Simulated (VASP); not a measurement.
# TaTi (Fm-3m) in VASP: a series of runs, part 2 of 2

VASP 6.6.1. Earlier steps stand in the parts before.

### Step 3. Single point, PBE

This run uses another cell than the first one, of 19.36 Å³/atom.

Contents of INCAR:

```
ALGO = Normal ; EDIFF = 1E-6
ENCUT = 500 ; GGA = PE
GGA_COMPAT = F ; ISIF = 2
ISMEAR = 0 ; LASPH = T
LCHARG = F ; LREAL = F
LWAVE = F ; NBANDS = 18
NELM = 120 ; PREC = Accurate
SIGMA = 0.1
```

Contents of KPOINTS:

```
k-points
0
Gamma
  18 18 18
```

Contents of POSCAR:

```
TaTi
1.0
    0.0000000000      2.6852179149      2.6852179149
    2.6852179149      0.0000000000      2.6852179149
    2.6852179149      2.6852179149      0.0000000000
Ti Ta
1 1
Direct
    0.0000000000      0.0000000000      0.0000000000
    0.5000000000      0.5000000000      0.5000000000
```

Potentials or basis: VASP PAW PBE potentials, release 64 (Ti_sv, Ta_pv).

Launch:

```sh
$ cat potpaw_PBE.64/Ti_sv/POTCAR potpaw_PBE.64/Ta_pv/POTCAR > POTCAR
$ mpirun -np 1 vasp_std > vasp.out
```

It took 85 s on 1 thread of Intel Xeon (Emerald Rapids), shared host; peak memory 0.26 GiB.

It converged, with:

| Property | Result |
| --- | --- |
| Free energy | -17.5819 eV |
| Pressure | -0.1 GPa |
| Band gap on the k mesh | zero (an odd number of electrons rules out a gap without spin polarisation) |

Levels at points of the mesh, in eV from the Fermi level:
| k point | band 7 | band 8 | band 9 | band 10 | band 11 | band 12 | band 13 | band 14 | band 15 | band 16 |
| --- | --- | --- | --- | --- | --- | --- | --- | --- | --- | --- |
| (0.00, 0.00, 0.00) | -32.43 | -6.53 | -1.84 | -1.84 | -1.67 | -1.67 | -1.67 | 4.81 | 4.81 | 4.81 |
| (0.50, 0.00, 0.00) | -32.54 | -3.24 | -1.99 | 0.19 | 0.19 | 0.77 | 0.77 | 1.96 | 1.96 | 2.47 |
| (0.50, 0.50, 0.00) | -32.33 | -3.31 | -2.81 | -0.98 | -0.62 | -0.07 | 2.19 | 2.19 | 3.10 | 3.10 |

Caveat: spin-orbit coupling is left out, which moves the levels of the heavy elements.

### Step 4. Single point, PBE

This run uses another cell than the first one, of 19.30 Å³/atom.

Contents of INCAR:

```
SYSTEM = TaTi
ALGO = Normal
EDIFF = 1E-6
ENCUT = 500
GGA = PE
GGA_COMPAT = .FALSE.
ISIF = 2
ISMEAR = 0
LASPH = .TRUE.
LCHARG = .FALSE.
LREAL = .FALSE.
LWAVE = .FALSE.
NBANDS = 18
NELM = 120
PREC = Accurate
SIGMA = 0.1
```

Contents of KPOINTS:

```
k-points
0
G
  6 6 6
  0 0 0
```

Contents of POSCAR:

```
TaTi
1.0
    0.0000000000      2.6823785957      2.6823785957
    2.6823785957      0.0000000000      2.6823785957
    2.6823785957      2.6823785957      0.0000000000
Ti Ta
1 1
Direct
    0.0000000000      0.0000000000      0.0000000000
    0.5000000000      0.5000000000      0.5000000000
```

Launch:

```sh
$ cat potpaw_PBE.64/Ti_sv/POTCAR potpaw_PBE.64/Ta_pv/POTCAR > POTCAR
$ mpirun -np 1 vasp_std > vasp.out
```

Run time: 16 s. Hardware: 1 thread of Intel Xeon 8481C, shared host; peak memory 0.16 GiB.

It converged, with:

| Property | Result |
| --- | --- |
| Free energy | -17.5658 eV |
| Pressure | 0.1 GPa |
| Band gap on the k mesh | zero (an odd number of electrons rules out a gap without spin polarisation) |

Levels at points of the mesh, in eV from the Fermi level:
| k point | band 10 | band 11 | band 12 | band 13 | band 14 | band 15 |
| --- | --- | --- | --- | --- | --- | --- |
| (0.00, 0.00, 0.00) | -1.83 | -1.67 | -1.67 | -1.67 | 4.84 | 4.84 |
| (0.50, 0.00, 0.00) | 0.20 | 0.20 | 0.78 | 0.78 | 1.98 | 1.98 |
| (0.50, 0.50, 0.00) | -0.97 | -0.61 | -0.05 | 2.21 | 2.21 | 3.13 |

Caveat: spin-orbit coupling is left out, which moves the levels of the heavy elements.

### Step 5. Single point, PBE

Contents of INCAR:

```
  ALGO = Normal
  EDIFF = 1E-6
  ENCUT = 500
  GGA = PE
  GGA_COMPAT = F
  ISIF = 2
  ISMEAR = 0
  LASPH = T
  LCHARG = F
  LREAL = F
  LWAVE = F
  NBANDS = 18
  NELM = 120
  PREC = Accurate
  SIGMA = 0.1
```

Contents of KPOINTS:

```
k-points
0
Gamma
  6 6 6
```

Contents of POSCAR:

```
TaTi
1.0
    0.0000000000      2.3400871300      2.3400871300
    2.3400871300      0.0000000000      2.3400871300
    2.3400871300      2.3400871300      0.0000000000
Ti Ta
1 1
Direct
    0.0000000000      0.0000000000      0.0000000000
    0.5000000000      0.5000000000      0.5000000000
```

Potentials or basis: VASP PAW PBE potentials, release 64 (Ti_sv, Ta_pv).

Launch:

```sh
$ cat potpaw_PBE.64/Ti_sv/POTCAR potpaw_PBE.64/Ta_pv/POTCAR > POTCAR
$ mpirun -np 1 vasp_std > vasp.out
```

OUTCAR:

```text
EDIFF = 1E-6
   ENCUT = 500
   GGA = PE
   ISIF = 2
   ISMEAR = 0
   LASPH = T
   LREAL = F
   NELM = 120
   PREC = Accurate

 ion  position               nearest neighbor table
   1  0.000  0.000  0.000-   2 2.34   2 2.34   2 2.34   2 2.34   2 2.34   2 2.34
   2  0.500  0.500  0.500-   1 2.34   1 2.34   1 2.34   1 2.34   1 2.34   1 2.34

  LATTYP: Found a face centered cubic cell.
 ALAT       =     4.6801742600

  Lattice vectors:

[... 511 lines left out ...]

------------------------ aborting loop because EDIFF is reached ----------------------------------------

  FORCE on cell =-STRESS in cart. coord.  units (eV):
  Direction    XX          YY          ZZ          XY          YZ          ZX
  --------------------------------------------------------------------------------------
  -------------------------------------------------------------------------------------
  Total       15.8459727     15.8459727     15.8459727      0.0000000      0.0000000      0.0000000
  in kB      990.6115945    990.6115945    990.6115945      0.0000000      0.0000000      0.0000000
  external PRESSURE =     990.6115945 kB  Pullay stress =       0.0000000 kB

 VOLUME and BASIS-vectors are now :
 -----------------------------------------------------------------------------
  energy-cutoff  :      500.00
  volume of cell :       25.63
      direct lattice vectors                 reciprocal lattice vectors
     0.000000000  2.340087130  2.340087130    -0.213667258  0.213667258  0.213667258
     2.340087130  0.000000000  2.340087130     0.213667258 -0.213667258  0.213667258
     2.340087130  2.340087130  0.000000000     0.213667258  0.213667258 -0.213667258

 POSITION                                       TOTAL-FORCE (eV/Angst)
 -----------------------------------------------------------------------------------
      0.00000      0.00000      0.00000         0.000000      0.000000     -0.000000
      2.34009      2.34009      2.34009        -0.000000     -0.000000      0.000000
 -----------------------------------------------------------------------------------
    total drift:                                0.000000     -0.000000     -0.000000

  FREE ENERGIE OF THE ION-ELECTRON SYSTEM (eV)
  ---------------------------------------------------
  free  energy   TOTEN  =       -14.7600873799 eV

  energy  without entropy=      -14.7526696917  energy(sigma->0) =      -14.75637854
```

It took 4.9 s on 1 thread of Intel Xeon 8481C, shared host; peak memory 0.14 GiB.

Results:

```
Free energy            : -14.7601 eV
Pressure               : 99.1 GPa
Band gap on the k mesh : zero (an odd number of electrons rules out a gap without spin polarisation)
```

Caveat: the k points lie up to 0.39 Å⁻¹ apart, too coarse for converged energies and pressures of a metal; spin-orbit coupling is left out, which moves the levels of the heavy elements.

### Step 6. Single point, PBE, collinear spin

This run uses another cell than the first one, of 19.30 Å³/atom.

Contents of INCAR:

```
SYSTEM = TaTi
PREC     = Accurate       ! precision mode
ENCUT    = 500            ! plane-wave cutoff, eV
EDIFF    = 1E-6           ! SCF threshold, eV
ISMEAR   = 0              ! smearing method
SIGMA    = 0.1            ! smearing width, eV
LREAL    = .FALSE.        ! projectors in reciprocal space
LASPH    = .TRUE.         ! aspherical terms in the spheres
NELM     = 200            ! most SCF steps
ALGO     = Normal         ! electronic algorithm
ISIF     = 2              ! what is computed and relaxed
LWAVE    = .FALSE.        ! write WAVECAR
LCHARG   = .FALSE.        ! write CHGCAR
ISPIN    = 2              ! spin polarisation
MAGMOM   = 1 0            ! initial moments
LORBIT   = 11             ! projections on sites
LMAXMIX  = 4              ! l up to which the mixer works
GGA      = PE             ! functional
NBANDS   = 22             ! bands
GGA_COMPAT= .FALSE.
```

Contents of KPOINTS:

```
regular mesh
0
G
  6 6 6
  0 0 0
```

Contents of POSCAR:

```
TaTi
1.0
    0.0000000000      2.6823785957      2.6823785957
    2.6823785957      0.0000000000      2.6823785957
    2.6823785957      2.6823785957      0.0000000000
Ti Ta
1 1
Direct
    0.0000000000      0.0000000000      0.0000000000
    0.5000000000      0.5000000000      0.5000000000
```

Potentials or basis: VASP PAW PBE potentials, release 64 (Ti_sv, Ta_pv).

Launch:

```sh
$ cat potpaw_PBE.64/Ti_sv/POTCAR potpaw_PBE.64/Ta_pv/POTCAR > POTCAR
$ mpirun -np 1 vasp_std > vasp.out
```

It took 32 s on 1 thread of Intel Xeon 8481C, shared host; peak memory 0.18 GiB.

It converged, with:

```yaml
Free_energy: -17.5658 eV
Pressure: 0.2 GPa
Net_moment: 0.00 μB per cell
Valence_electrons_inside_the_program's_atomic_spheres: Ti 10.43; Ta 8.91
```

Levels at points of the mesh, in eV from the Fermi level:
Spin up:
| k point | band 8 | band 9 | band 10 | band 11 | band 12 | band 13 | band 14 | band 15 | band 16 | band 17 |
| --- | --- | --- | --- | --- | --- | --- | --- | --- | --- | --- |
| (0.00, 0.00, 0.00) | -6.52 | -1.83 | -1.83 | -1.67 | -1.67 | -1.67 | 4.84 | 4.84 | 4.84 | 6.67 |
| (0.50, 0.00, 0.00) | -3.23 | -1.98 | 0.20 | 0.20 | 0.78 | 0.78 | 1.98 | 1.98 | 2.49 | 2.49 |
| (0.50, 0.50, 0.00) | -3.31 | -2.79 | -0.97 | -0.61 | -0.05 | 2.21 | 2.21 | 3.13 | 3.13 | 4.98 |
Spin down:
```csv
k point,band 8,band 9,band 10,band 11,band 12,band 13,band 14,band 15,band 16,band 17
"(0.00, 0.00, 0.00)",-6.52,-1.83,-1.83,-1.67,-1.67,-1.67,4.84,4.84,4.84,6.67
"(0.50, 0.00, 0.00)",-3.23,-1.98,0.20,0.20,0.78,0.78,1.98,1.98,2.49,2.49
"(0.50, 0.50, 0.00)",-3.31,-2.79,-0.97,-0.61,-0.05,2.21,2.21,3.13,3.13,4.98
```

Caveat: spin-orbit coupling is left out, which moves the levels of the heavy elements.

### Step 7. Overview

```tsv
task	spin	cell	k mesh	gap on the mesh (eV)	pressure (GPa)
relaxation of cell and atoms	off	relaxed from a = 3.309 Å, angles 60.0°, 2 atoms	6 × 6 × 6	none	0.0
single point	off	a = 3.797 Å, angles 60.0°, 2 atoms	18 × 18 × 18	none	-0.1
single point	off	a = 3.793 Å, angles 60.0°, 2 atoms	6 × 6 × 6	none	0.1
single point	off	a = 3.309 Å, angles 60.0°, 2 atoms	6 × 6 × 6	none	99.1
single point	collinear	a = 3.793 Å, angles 60.0°, 2 atoms	6 × 6 × 6	none	0.2
```

Alike in all rows: level PBE; potentials or basis VASP PAW PBE potentials, release 64 (Ti_sv, Ta_pv); cutoff (eV) 500; smearing gaussian 0.1 eV.

Caveats: some runs use coarse meshes; spin-orbit coupling is left out, which moves the levels of the heavy elements; the volume moved by over 15 % at a fixed basis, so the end points are rough (at least some runs).

Total energies depend on the potentials used, so only differences within one code and one set of settings carry meaning.
